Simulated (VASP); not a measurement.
Data:

```
CELL_PARAMETERS angstrom
      0.00000     2.29850     2.29850
      2.29850     0.00000     2.29850
      2.29850     2.29850     0.00000
ATOMIC_POSITIONS crystal
  Na 0.00000 0.00000 0.00000
  F  0.50000 0.50000 0.50000
```

Computed with HSEsol screened hybrid, VASP's PBE PAW potentials (set 64) (plane waves; VASP). Run with 520 eV cut-off, 8×8×8 Γ-centred mesh, Gaussian smearing of 0.050 eV, potentials Na_pv F.

Give the energy at these volumes per atom, relative to the lowest: 11.75, 12.14, 12.53, 12.91, 13.30 Å³.

2.1, 0.0, 1.9, 6.9, 14.9 meV/atom.

The compound is NaF in the rock salt structure. It was relaxed first. The cell's shape comes from a PBE relaxation.
